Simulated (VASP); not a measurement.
# AlSiCN (an interface model) in VASP: further runs, part 2 of 2

VASP 6.6.1. The steps go on from the part before.

## Step 3: Electrostatic potential, LDA

This run uses another cell than the first one, of 10.29 Å³/atom, 0.992 times its volume.

File INCAR:

```
SYSTEM = AlSiCN
PREC = Accurate
ENCUT = 520
EDIFF = 1E-6
ISMEAR = 0
SIGMA = 0.05
LREAL = .FALSE.
LASPH = .TRUE.
NELM = 60
ALGO = Fast
ISIF = 2
LWAVE = .FALSE.
LCHARG = .TRUE.
GGA = CA
LVHAR = .TRUE.
KPAR = 8
```

File KPOINTS:

```
regular mesh
0
G
  7 5 1
  0 0 0
```

File POSCAR:

```
AlSiCN                                  
1.0
    3.0836857290      0.0000000000      0.0000000000
    0.0000000000      4.3609901800      0.0000000000
    0.0000000000      0.0000000000     24.4828496560
  Al              N               Si              C             
     8     8     8     8
Direct
     0.0000000000000000    0.9911451217079583    0.9998059886656004
     0.5000000000000000    0.4807201241906439    0.0627833884639051
     0.0000000000000000    0.9815336530158383    0.1259180854464964
     0.5000000000000000    0.4818083012744398    0.1881799696308140
     0.0000000000000000    0.9818025702884379    0.2511666712810286
     0.5000000000000000    0.4815171867373181    0.3134177072024086
     0.0000000000000000    0.9806749118701616    0.3765290766743586
     0.5000000000000000    0.4911059745401256    0.4394731673354657
     0.0000000000000000    0.2322152797839875    0.0636839152983366
     0.5000000000000000    0.7324278351607164    0.9993817165681947
     0.0000000000000000    0.2325745866342429    0.1885668846804168
     0.5000000000000000    0.7322843979894659    0.1253540404247751
     0.0000000000000000    0.2323032479311086    0.3139810518049965
     0.5000000000000000    0.7325756567444712    0.2507807101175011
     0.0000000000000000    0.2324800423806372    0.4398920741224892
     0.5000000000000000    0.7322565749272205    0.3756245154543593
     0.0000000000000000    0.0074945315283944    0.5018205271429413
     0.5000000000000000    0.5178156364649621    0.5638138765739015
     0.0000000000000000    0.0173524618897175    0.6257994397357141
     0.5000000000000000    0.5175845003764593    0.6885485634652101
     0.0000000000000000    0.0175955342492047    0.7506419561196546
     0.5000000000000000    0.5173610906301060    0.8134019893494355
     0.0000000000000000    0.0178158074657178    0.8754036094784875
     0.5000000000000000    0.5074994652160396    0.9374230562503272
     0.0000000000000000    0.2687653799678874    0.5629216719060396
     0.5000000000000000    0.7697099485378434    0.5022923874777218
     0.0000000000000000    0.2684815301618355    0.6881778523994067
     0.5000000000000000    0.7681277785705630    0.6263068643899342
     0.0000000000000000    0.2681120084519280    0.8128927231505472
     0.5000000000000000    0.7684640934545507    0.7510105516042461
     0.0000000000000000    0.2696630548513116    0.9369486117327360
     0.5000000000000000    0.7687317130067046    0.8762953776525547
```

Potentials or basis: VASP PAW LDA potentials, release 64 (Al, N, Si, C).

Run with:

```sh
cat potpaw_LDA.64/Al/POTCAR potpaw_LDA.64/N/POTCAR potpaw_LDA.64/Si/POTCAR potpaw_LDA.64/C/POTCAR > POTCAR
mpirun -np 8 vasp_std > vasp.out
```

OUTCAR:

```text
SYSTEM = AlSiCN
   PREC = Accurate
   ENCUT = 520
   EDIFF = 1E-6
   ISMEAR = 0
   LREAL = .FALSE.
   LASPH = .TRUE.
   NELM = 60
   ISIF = 2
   GGA = CA

 ion  position               nearest neighbor table
   1  0.000  0.991  1.000-   9 1.88  10 1.91  10 1.91  31 1.96  24 3.03  24 3.03  23 3.05   2 3.05
                             2 3.05   3 3.09   2 3.12   2 3.12  24 3.13  24 3.13
   2  0.500  0.481  0.063-  12 1.88   9 1.88   9 1.88  10 1.90   1 3.05   1 3.05   4 3.07  24 3.07
                             3 3.08   3 3.08   3 3.09   3 3.09   1 3.12   1 3.12
   3  0.000  0.982  0.126-   9 1.88  11 1.88  12 1.89  12 1.89   5 3.07   4 3.07   4 3.07   4 3.08
                             4 3.08   2 3.08   2 3.08   1 3.09   2 3.09   2 3.09
   4  0.500  0.482  0.188-  14 1.88  11 1.89  11 1.89  12 1.89   6 3.07   2 3.07   3 3.07   3 3.07
                             3 3.08   3 3.08   5 3.08   5 3.08   5 3.08   5 3.08
   5  0.000  0.982  0.251-  11 1.88  13 1.89  14 1.89  14 1.89   3 3.07   7 3.07   6 3.07   6 3.07
                             6 3.08   6 3.08   4 3.08   4 3.08   4 3.08   4 3.08
   6  0.500  0.482  0.313-  16 1.87  14 1.88  13 1.89  13 1.89   4 3.07   5 3.07   5 3.07   5 3.08
                             5 3.08   7 3.08   7 3.08   8 3.09   7 3.09   7 3.09
   7  0.000  0.981  0.377-  13 1.88  16 1.88  16 1.88  15 1.90   8 3.05   8 3.05   5 3.07  17 3.07
[... 284 lines left out ...]
      5      -7.3229      2.00000
      6      -6.9438      2.00000
[... 937 lines left out ...]
     75      13.2408      0.00000
     76      13.3663      0.00000
 [bands above 76 left out]

------------------------ aborting loop because EDIFF is reached ----------------------------------------

  FORCE on cell =-STRESS in cart. coord.  units (eV):
  Direction    XX          YY          ZZ          XY          YZ          ZX
  --------------------------------------------------------------------------------------
  -------------------------------------------------------------------------------------
  Total       -6.1766291     -3.9181675      0.3013241      0.0000000      0.0023639      0.0000000
  in kB      -30.0569507    -19.0667379      1.4663149      0.0000000      0.0115031      0.0000000
  external PRESSURE =     -15.8857913 kB  Pullay stress =       0.0000000 kB

 VOLUME and BASIS-vectors are now :
 -----------------------------------------------------------------------------
  energy-cutoff  :      520.00
  volume of cell :      329.24
      direct lattice vectors                 reciprocal lattice vectors
     3.083685729  0.000000000  0.000000000     0.324287261  0.000000000  0.000000000
     0.000000000  4.360990180  0.000000000     0.000000000  0.229305722  0.000000000
     0.000000000  0.000000000 24.482849656     0.000000000  0.000000000  0.040844919

 POSITION                                       TOTAL-FORCE (eV/Angst)
 -----------------------------------------------------------------------------------
      0.00000      4.32237     24.47810         0.000000      0.005461      0.007339
      1.54184      2.09642      1.53712         0.000000     -0.009911     -0.005618
      0.00000      4.28046      3.08283         0.000000     -0.001935     -0.000756
      1.54184      2.10116      4.60718         0.000000     -0.009001      0.000866
      0.00000      4.28163      6.14928         0.000000     -0.009266     -0.003889
      1.54184      2.09989      7.67336         0.000000     -0.003108     -0.003575
[... 24 lines left out ...]
      0.00000      1.17600     22.93917         0.000000      0.011974      0.001016
      1.54184      3.35243     21.45421         0.000000     -0.001244     -0.002548
 -----------------------------------------------------------------------------------
    total drift:                                0.000000     -0.000640      0.000282

  FREE ENERGIE OF THE ION-ELECTRON SYSTEM (eV)
  ---------------------------------------------------
  free  energy   TOTEN  =      -263.6925246476 eV

  energy  without entropy=     -263.6925246476  energy(sigma->0) =     -263.69252465
```

OSZICAR:

```text
N       E                     dE             d eps       ncg     rms          rms(c)
DAV:   1     0.468481984050E+03    0.46848E+03   -0.59632E+04  1944   0.142E+03
DAV:   2    -0.251054845302E+03   -0.71954E+03   -0.69108E+03  2484   0.262E+02
DAV:   3    -0.299738373956E+03   -0.48684E+02   -0.48330E+02  2304   0.711E+01
DAV:   4    -0.300598844825E+03   -0.86047E+00   -0.85727E+00  2288   0.104E+01
DAV:   5    -0.300619626703E+03   -0.20782E-01   -0.20761E-01  2256   0.153E+00    0.358E+01
RMM:   6    -0.263821314024E+03    0.36798E+02   -0.13078E+02  2054   0.296E+01    0.149E+01
RMM:   7    -0.264086424478E+03   -0.26511E+00   -0.25126E+01  2166   0.135E+01    0.786E+00
RMM:   8    -0.263702316712E+03    0.38411E+00   -0.17459E+00  2164   0.479E+00    0.249E+00
RMM:   9    -0.263699016161E+03    0.33006E-02   -0.42467E-01  2260   0.216E+00    0.770E-01
RMM:  10    -0.263689446300E+03    0.95699E-02   -0.12936E-01  2313   0.993E-01    0.335E-01
RMM:  11    -0.263692130026E+03   -0.26837E-02   -0.23878E-02  2395   0.400E-01    0.154E-01
RMM:  12    -0.263692671139E+03   -0.54111E-03   -0.35857E-03  2321   0.173E-01    0.823E-02
RMM:  13    -0.263692567024E+03    0.10412E-03   -0.35399E-03  2250   0.153E-01    0.528E-02
RMM:  14    -0.263692524096E+03    0.42928E-04   -0.55251E-04  2223   0.747E-02    0.164E-02
RMM:  15    -0.263692531162E+03   -0.70659E-05   -0.74195E-05  2335   0.266E-02    0.161E-02
RMM:  16    -0.263692523676E+03    0.74859E-05   -0.33070E-05  2287   0.159E-02    0.480E-03
RMM:  17    -0.263692524700E+03   -0.10240E-05   -0.57796E-06  1870   0.659E-03    0.412E-03
RMM:  18    -0.263692524648E+03    0.52261E-07   -0.88683E-06  2210   0.776E-03
   1 F= -.26369252E+03 E0= -.26369252E+03  d E =-.100829E-13
```

stdout:

```text
POSCAR found type information on POSCAR AlN SiC
 POSCAR found :  4 types and      32 ions
 scaLAPACK will be used
 -----------------------------------------------------------------------------
|                                                                             |
|           W    W    AA    RRRRR   N    N  II  N    N   GGGG   !!!           |
|           W    W   A  A   R    R  NN   N  II  NN   N  G    G  !!!           |
[... 25 lines left out ...]

 LDA part: xc-table for (Slater(with rela. corr.)+CA(PZ))
 , standard interpolation
 POSCAR, INCAR and KPOINTS ok, starting setup
 FFT: planning ... GRIDC
 FFT: planning ... GRID_SOFT
 FFT: planning ... GRID
 WAVECAR not read
 entering main loop
```

Wall time 1.8 min (8 MPI ranks of Intel Xeon Platinum 8488C (Sapphire Rapids), shared host); peak memory 0.46 GiB.

Results:

```
Free energy            : -263.6925 eV
Pressure               : -1.6 GPa
Largest force          : 0.015 eV/Å
Band gap on the k mesh : 1.44 eV, direct
```

Forces on the atoms (eV/Å):
```
Al   0.000  0.005  0.007
Al   0.000 -0.010 -0.006
Al   0.000 -0.002 -0.001
Al   0.000 -0.009  0.001
Al   0.000 -0.009 -0.004
Al   0.000 -0.003 -0.004
Al   0.000 -0.009  0.002
Al   0.000  0.007 -0.009
N    0.000 -0.002 -0.003
N    0.000 -0.002  0.005
N    0.000 -0.009 -0.012
N    0.000  0.006  0.002
N    0.000  0.006 -0.004
N    0.000 -0.009  0.009
N    0.000 -0.002 -0.006
N    0.000 -0.002  0.002
Si   0.000  0.012  0.001
Si   0.000  0.013 -0.001
Si   0.000 -0.009  0.003
Si   0.000  0.004  0.004
Si   0.000  0.003 -0.001
Si   0.000 -0.010 -0.001
Si   0.000  0.013  0.003
Si   0.000  0.012  0.002
C    0.000 -0.002  0.005
C    0.000  0.012  0.000
C    0.000 -0.004 -0.002
C    0.000 -0.006  0.001
C    0.000 -0.006  0.002
C    0.000 -0.002  0.005
C    0.000  0.012  0.001
C    0.000 -0.001 -0.003
```

Levels at points of the mesh, in eV from the valence-band top:
| k point | band 61 | band 62 | band 63 | band 64 | band 65 | band 66 | band 67 | band 68 |
| --- | --- | --- | --- | --- | --- | --- | --- | --- |
| (0.00, 0.00, 0.00) | -0.35 | -0.15 | -0.10 | 0.00 | 1.44 | 2.08 | 2.13 | 3.05 |
